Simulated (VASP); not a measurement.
VASP runs on Rb$_{2}$O$_{2}$ (space group Immm) share one base input (LDA (Ceperley-Alder, Perdew-Zunger), plane waves, VASP's LDA PAW potentials (set 64)) and change the settings named in each case.

File KPOINTS:
```
Automatic mesh
0
Gamma
5 5 5
0 0 0
```

**INCAR**
```
ALGO=Normal
EDIFF=1E-6
ENCUT=400
ISIF=2
ISMEAR=0
LASPH=.True.
LCHARG=.False.
LMAXMIX=4
LREAL=.False.
LWAVE=.False.
NELM=100
PREC=Accurate
SIGMA=0.2
SYSTEM=Rb2O2
```

### POSCAR
```
Rb2O2
6.998590
 -0.2968905165   0.4228268837   0.5000000000
  0.2968905165  -0.4228268837   0.5000000000
  0.2968905165   0.4228268837  -0.5000000000
Rb O
2 2
Cartesian
  0.0000000000   0.0000000000   0.7500000000
  0.0000000000   0.0000000000   0.2500000000
 -0.0000000000   0.5285336046   0.0000000000
  0.0000000000   0.3171201628   0.0000000000
```

POTCAR, in this order: Rb_sv O (LDA.64 set). Program: vasp_std.

```tsv
change	E(σ→0) (eV/atom)	pressure (GPa)	gap on the mesh (eV)
base run	-4.4821	-4.48	1.69
GGA = PS, POTCAR Rb_sv O (PBE.64 set)	-4.1692	-2.19	1.86
GGA_COMPAT = .FALSE., LNONCOLLINEAR = .TRUE., LSORBIT = .TRUE., MAGMOM = 0.0 0.0 0.0 0.0 0.0 0.0 0.0 0.0 0.0 0.0 0.0 0.0, program vasp_ncl	-4.4965	-4.48	1.68
KPOINTS 2×2×2 Γ-centred mesh	[?]	[?]	[?]
```

Question: Fill in the missing entries.

Answer: 
- KPOINTS 2×2×2 Γ-centred mesh, E(σ→0) (eV/atom): -4.4778
- KPOINTS 2×2×2 Γ-centred mesh, pressure (GPa): -4.31
- KPOINTS 2×2×2 Γ-centred mesh, gap on the mesh (eV): 1.67

Energies of different potentials or functionals have different zeros. At this cut-off the stress carries a Pulay error, which pulls relaxed volumes low.

The structure comes from a measured Rb2O2 entry of the Crystallography Open Database, whose conditions weren't checked. The cell was not relaxed at this level, and it may have been scaled.
